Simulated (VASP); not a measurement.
# TaAlO3 (Pm-3m) in VASP: further runs

Runs on TaAlO3. Level: PBEsol. Tasks: single point.

All numbers are computed with VASP 6.6.1; they aren't measurements. Logs are shortened: lines on timing, memory, paths and dates and some standing lists are left out, and cuts for length are marked.

### Step 1. Starting point

The structure is cubic, space group Pm-3m (No. 221). The conventional cell has a = 3.606 Å, b = 3.606 Å, c = 3.606 Å, α = 90.00°, β = 90.00°, γ = 90.00°. Ta (site symmetry m-3m) has 12 O at 2.55 Å as nearest neighbours. Al (site symmetry m-3m) has 6 O at 1.80 Å as nearest neighbours. Around O (site symmetry 4/mmm) lie 2 Al at 1.80 Å.

The cell was built by a generator and needn't be a form met in nature.

### Step 2. Single point, PBEsol

The input, INCAR:

```
PREC     = Accurate       # precision mode
ENCUT    = 520            # plane-wave cutoff, eV
EDIFF    = 1E-6           # SCF threshold, eV
ISMEAR   = -1             # smearing method
SIGMA    = 0.02           # smearing width, eV
LREAL    = False          # projectors in reciprocal space
LASPH    = True           # aspherical terms in the spheres
NELM     = 60             # most SCF steps
ALGO     = Normal         # electronic algorithm
ISIF     = 2              # what is computed and relaxed
LWAVE    = False          # write WAVECAR
LCHARG   = False          # write CHGCAR
GGA      = PS             # functional
NBANDS   = 24             # bands
```

The input, KPOINTS:

```
Automatic mesh
0
Gamma
  7 7 7
```

The input, POSCAR:

```
TaAlO3
1.0
    3.6055964815      0.0000000000      0.0000000000
    0.0000000000      3.6055964815      0.0000000000
    0.0000000000      0.0000000000      3.6055964815
Ta Al O
1 1 3
Direct
    0.0000000000      0.0000000000      0.0000000000
    0.5000000000      0.5000000000      0.5000000000
    0.5000000000      0.5000000000      0.0000000000
    0.0000000000      0.5000000000      0.5000000000
    0.5000000000      0.0000000000      0.5000000000
```

Potentials or basis: VASP PAW PBE potentials, release 64 (Ta_pv, Al, O).

Run with:

```bash
$ cat potpaw_PBE.64/Ta_pv/POTCAR potpaw_PBE.64/Al/POTCAR potpaw_PBE.64/O/POTCAR > POTCAR
$ mpirun -np 1 vasp_std > vasp.out
```

OUTCAR:

```text
PREC = Accurate
   ENCUT = 520
   EDIFF = 1E-6
   ISMEAR = -1
   LREAL = False
   LASPH = True
   NELM = 60
   ISIF = 2
   GGA = PS

 ion  position               nearest neighbor table
   1  0.000  0.000  0.000-   3 2.55   4 2.55   5 2.55   4 2.55   5 2.55   3 2.55   4 2.55   4 2.55
                             3 2.55   5 2.55   5 2.55   3 2.55   2 3.12   2 3.12   2 3.12   2 3.12
   2  0.500  0.500  0.500-   3 1.80   4 1.80   5 1.80   3 1.80   5 1.80   4 1.80   1 3.12   1 3.12
                             1 3.12   1 3.12   1 3.12   1 3.12   1 3.12   1 3.12
   3  0.500  0.500  0.000-   2 1.80   2 1.80   1 2.55   1 2.55   1 2.55   1 2.55
   4  0.000  0.500  0.500-   2 1.80   2 1.80   1 2.55   1 2.55   1 2.55   1 2.55
   5  0.500  0.000  0.500-   2 1.80   2 1.80   1 2.55   1 2.55   1 2.55   1 2.55

  LATTYP: Found a simple cubic cell.
 ALAT       =     3.6055964815

  Lattice vectors:

 A1 = (   3.6055964815,   0.0000000000,   0.0000000000)
 A2 = (   0.0000000000,   3.6055964815,   0.0000000000)
 A3 = (   0.0000000000,   0.0000000000,   3.6055964815)

Analysis of symmetry for initial positions (statically):
=====================================================================
 Subroutine PRICEL returns:
 Original cell was already a primitive cell.

 Routine SETGRP: Setting up the symmetry group for a
 simple cubic supercell.

 Subroutine GETGRP returns: Found 48 space group operations
[... 9 lines left out ...]

 Routine SETGRP: Setting up the symmetry group for a
 simple cubic supercell.

 Subroutine GETGRP returns: Found 48 space group operations
[... 11 lines left out ...]
                                     Primitive cell

  volume of cell :      46.8739

  direct lattice vectors                    reciprocal lattice vectors
     3.605596482  0.000000000  0.000000000     0.277346621  0.000000000  0.000000000
     0.000000000  3.605596482  0.000000000     0.000000000  0.277346621  0.000000000
     0.000000000  0.000000000  3.605596482     0.000000000  0.000000000  0.277346621

  length of vectors
     3.605596482  3.605596482  3.605596482     0.277346621  0.277346621  0.277346621

  position of ions in fractional coordinates (direct lattice)
     0.000000000  0.000000000  0.000000000
     0.500000000  0.500000000  0.500000000
     0.500000000  0.500000000  0.000000000
     0.000000000  0.500000000  0.500000000
     0.500000000  0.000000000  0.500000000

  ion indices of the primitive-cell ions
   primitive index   ion index
                 1           1
                 2           2
                 3           3
                 4           4
                 5           5

----------------------------------------------------------------------------------------

 KPOINTS: Automatic mesh

Automatic generation of k-mesh.
 Grid dimensions read from file:
 generate k-points for:    7    7    7

 Generating k-lattice:

  Cartesian coordinates                     Fractional coordinates (reciprocal lattice)
     0.039620946  0.000000000  0.000000000     0.142857143  0.000000000  0.000000000
     0.000000000  0.039620946  0.000000000     0.000000000  0.142857143  0.000000000
     0.000000000  0.000000000  0.039620946     0.000000000  0.000000000  0.142857143

  Length of vectors
     0.039620946  0.039620946  0.039620946

  Shift w.r.t. Gamma in fractional coordinates (k-lattice)
     0.000000000  0.000000000  0.000000000

 Subroutine IBZKPT returns following result:
 ===========================================

 Found     20 irreducible k-points:

 Following reciprocal coordinates:
            Coordinates               Weight
  0.000000  0.000000  0.000000      1.000000
  0.142857  0.000000  0.000000      6.000000
  0.285714  0.000000  0.000000      6.000000
  0.428571  0.000000  0.000000      6.000000
  0.142857  0.142857  0.000000     12.000000
  0.285714  0.142857  0.000000     24.000000
[... 12 lines left out ...]
  0.428571  0.428571  0.285714     24.000000
  0.428571  0.428571  0.428571      8.000000
   k-points           NKPTS =     20   k-points in BZ     NKDIM =     20   number of bands    NBANDS=     24
   number of dos      NEDOS =    301   number of ions     NIONS =      5
   total plane-waves  NPLWV =  21952
   dimension x,y,z NGX =    28 NGY =   28 NGZ =   28
   dimension x,y,z NGXF=    56 NGYF=   56 NGZF=   56
   ions per type =               1   1   3
   NGX,Y,Z   is equivalent  to a cutoff of  12.91, 12.91, 12.91 a.u.
   NGXF,Y,Z  is equivalent  to a cutoff of  25.82, 25.82, 25.82 a.u.
 SYSTEM =  unknown system
   PREC   = accura    normal or accurate (medium, high low for compatibility)
   ISTART =      0    job   : 0-new  1-cont  2-samecut
   ICHARG =      2    charge: 1-file 2-atom 10-const
   ISPIN  =      1    spin polarized calculation?
   LNONCOLLINEAR =      F non collinear calculations
   LSORBIT =      F    spin-orbit coupling
   LASPH  =      T    aspherical Exc in radial PAW
   ENCUT  =  520.0 eV  38.22 Ry    6.18 a.u.   6.70  6.70  6.70*2*pi/ulx,y,z
   NELM   =     60;   NELMIN=  2; NELMDL= -5     # of ELM steps
   EDIFF  = 0.1E-05   stopping-criterion for ELM
   LREAL  =      F    real-space projection
   EDIFFG = 0.1E-04   stopping-criterion for IOM
   NSW    =      0    number of steps for IOM
   IBRION =     -1    ionic relax: 0-MD 1-quasi-New 2-CG
   NFREE  =      0    steps in history (QN), initial steepest desc. (CG)
   ISIF   =      2    stress and relaxation
   ISYM   =      2    0-nonsym 1-usesym 2-fastsym
   POTIM  = 0.5000    time-step for ionic-motion
   TEBEG  =    0.0;   TEEND  =   0.0 temperature during run
   PSTRESS=    0.0 pullay stress
   NELECT =      32.0000    total number of electrons
   NUPDOWN=      -1.0000    fix difference up-down
   EMIN   =  10.00;   EMAX   =-10.00  energy-range for DOS
   EFERMI =   0.00;   METHOD = LEGACY
   ISMEAR =    -1;   SIGMA  =   0.02  broadening in eV -4-tet -1-fermi 0-gaus
   EFERMI_NEDOS =   21; number of points for ismear=-14 and -15
   IALGO  =     38    algorithm
   IMIX   =      4    mixing-type and parameters
     AMIX     =   0.40;   BMIX     =  1.00
     AMIX_MAG =   1.60;   BMIX_MAG =  1.00
  volume/ion in A,a.u.               =       9.37        63.26
  Fermi-wavevector in a.u.,A,eV,Ry     =   1.441499  2.724038 28.271812  2.077920
  Thomas-Fermi vector in A             =   2.560124
   LORBIT       =      0    0 simple, 1 ext, 2 COOP (PROOUT), +10 PAW based schemes
   GGA     = PS    functional components
   LHFCALC =     F    Hartree Fock is set to
   AEXX    =    0.0000 exact exchange contribution
   IVDW    =     0    specifies the selected vdW correction
   LEPSILON=     F    determine dielectric tensor
   LRPA    =     F    only Hartree local field effects (RPA)
 non-spin polarized calculation
  energy-cutoff  :      520.00
  volume of cell :       46.87
 maximum number of plane-waves:      1280
 NGX is ok and might be reduce to    28
   NGX = 13   NGY = 13   NGZ = 13

 number of electron      32.0000023 magnetization

 Free energy of the ion-electron system (eV)
  ---------------------------------------------------
  ext. energy  EPLUGINS =         0.00000000
  ---------------------------------------------------
  free energy    TOTEN  =       -40.95022843 eV

  energy without entropy =      -40.94505759  energy(sigma->0) =      -40.94764301

 E-fermi :   9.2961     XC(G=0): -12.7294

 val. band max:        9.2956117694   @ k =   0.4286   0.4286   0.4286
 cond. band min:       9.3243542199   @ k =   0.4286   0.1429   0.0000
 fundamental gap:      0.0287424505
 Fermi energy:         9.2961153881

 k-point     1 :       0.0000    0.0000    0.0000
  band No.  band energies     occupation
      1     -27.5380      2.00000
      2     -27.5380      2.00000
      3     -27.5380      2.00000
      4     -13.8275      2.00000
      5     -10.6766      2.00000
      6     -10.6766      2.00000
[... 16 lines left out ...]
     23      20.7541      0.00000
     24      21.0012      0.00000

 k-point     2 :       0.1429    0.0000    0.0000
  band No.  band energies     occupation
      1     -27.5566      2.00000
      2     -27.5363      2.00000
      3     -27.5363      2.00000
      4     -13.6855      2.00000
      5     -10.8183      2.00000
      6     -10.6552      2.00000
[... 16 lines left out ...]
     23      20.5332      0.00000
     24      20.9253      0.00000

 k-point     3 :       0.2857    0.0000    0.0000
  band No.  band energies     occupation
      1     -27.5978      2.00000
      2     -27.5325      2.00000
      3     -27.5325      2.00000
      4     -13.2944      2.00000
      5     -11.2129      2.00000
      6     -10.6058      2.00000
[... 16 lines left out ...]
     23      18.7059      0.00000
     24      19.6459      0.00000

 k-point     4 :       0.4286    0.0000    0.0000
  band No.  band energies     occupation
      1     -27.6306      2.00000
      2     -27.5294      2.00000
      3     -27.5294      2.00000
      4     -12.7975      2.00000
      5     -11.7174      2.00000
      6     -10.5651      2.00000
[... 16 lines left out ...]
     23      18.1604      0.00000
     24      19.0355      0.00000

 k-point     5 :       0.1429    0.1429    0.0000
  band No.  band energies     occupation
      1     -27.5560      2.00000
      2     -27.5530      2.00000
      3     -27.5346      2.00000
      4     -13.5497      2.00000
      5     -10.8600      2.00000
      6     -10.7268      2.00000
[... 16 lines left out ...]
     23      20.0002      0.00000
     24      20.5103      0.00000

 k-point     6 :       0.2857    0.1429    0.0000
  band No.  band energies     occupation
      1     -27.5952      2.00000
      2     -27.5499      2.00000
      3     -27.5308      2.00000
      4     -13.1768      2.00000
      5     -11.1958      2.00000
      6     -10.7182      2.00000
[... 16 lines left out ...]
     23      18.6778      0.00000
     24      19.4792      0.00000
[... 271 lines left out ...]
 k-point    17 :       0.2857    0.2857    0.2857
  band No.  band energies     occupation
      1     -27.5847      2.00000
      2     -27.5785      2.00000
      3     -27.5785      2.00000
      4     -12.4945      2.00000
      5     -11.2347      2.00000
      6     -11.2347      2.00000
[... 16 lines left out ...]
     23      19.0181      0.00000
     24      19.4402      0.00000

 k-point    18 :       0.4286    0.2857    0.2857
  band No.  band energies     occupation
      1     -27.6100      2.00000
      2     -27.5777      2.00000
      3     -27.5739      2.00000
      4     -12.1621      2.00000
      5     -11.5257      2.00000
      6     -11.2389      2.00000
[... 16 lines left out ...]
     23      18.4126      0.00000
     24      19.0572      0.00000

 k-point    19 :       0.4286    0.4286    0.2857
  band No.  band energies     occupation
      1     -27.6048      2.00000
      2     -27.6040      2.00000
      3     -27.5713      2.00000
      4     -11.8920      2.00000
      5     -11.5317      2.00000
      6     -11.4581      2.00000
[... 16 lines left out ...]
     23      18.6338      0.00000
     24      19.4064      0.00000

 k-point    20 :       0.4286    0.4286    0.4286
  band No.  band energies     occupation
      1     -27.5997      2.00000
      2     -27.5986      2.00000
      3     -27.5986      2.00000
      4     -11.7213      2.00000
      5     -11.5557      2.00000
      6     -11.5557      2.00000
[... 16 lines left out ...]
     23      19.4240      0.00000
     24      19.4240      0.00000

------------------------ aborting loop because EDIFF is reached ----------------------------------------

  FORCE on cell =-STRESS in cart. coord.  units (eV):
  Direction    XX          YY          ZZ          XY          YZ          ZX
  --------------------------------------------------------------------------------------
  -------------------------------------------------------------------------------------
  Total        0.0984955      0.0984955      0.0984955     -0.0000000      0.0000000      0.0000000
  in kB        3.3666331      3.3666331      3.3666331     -0.0000000      0.0000000      0.0000000
  external PRESSURE =       3.3666331 kB  Pullay stress =       0.0000000 kB

 VOLUME and BASIS-vectors are now :
 -----------------------------------------------------------------------------
  energy-cutoff  :      520.00
  volume of cell :       46.87
      direct lattice vectors                 reciprocal lattice vectors
     3.605596482  0.000000000  0.000000000     0.277346621  0.000000000  0.000000000
     0.000000000  3.605596482  0.000000000     0.000000000  0.277346621  0.000000000
     0.000000000  0.000000000  3.605596482     0.000000000  0.000000000  0.277346621

 POSITION                                       TOTAL-FORCE (eV/Angst)
 -----------------------------------------------------------------------------------
      0.00000      0.00000      0.00000         0.000000      0.000000      0.000000
      1.80280      1.80280      1.80280         0.000000      0.000000      0.000000
      1.80280      1.80280      0.00000         0.000000      0.000000      0.000000
      0.00000      1.80280      1.80280         0.000000      0.000000      0.000000
      1.80280      0.00000      1.80280         0.000000      0.000000      0.000000
 -----------------------------------------------------------------------------------
    total drift:                                0.000000      0.000000      0.000000

  FREE ENERGIE OF THE ION-ELECTRON SYSTEM (eV)
  ---------------------------------------------------
  free  energy   TOTEN  =       -40.9502284340 eV

  energy  without entropy=      -40.9450575947  energy(sigma->0) =      -40.94764301
```

It took 13 s on 1 thread of Intel Xeon Platinum 8488C (Sapphire Rapids), shared host; peak memory 0.16 GiB.

Results:

```yaml
Free_energy: -40.9502 eV
Pressure: 0.3 GPa
Band_gap_on_the_k_mesh: none (metal or under the smearing width)
```

Caveat: the PAW data sets were made with another functional, which shifts forces and pressure a little. The run has no spin-orbit coupling, so splittings on Ta are missing.

[end of part 1 of 2]
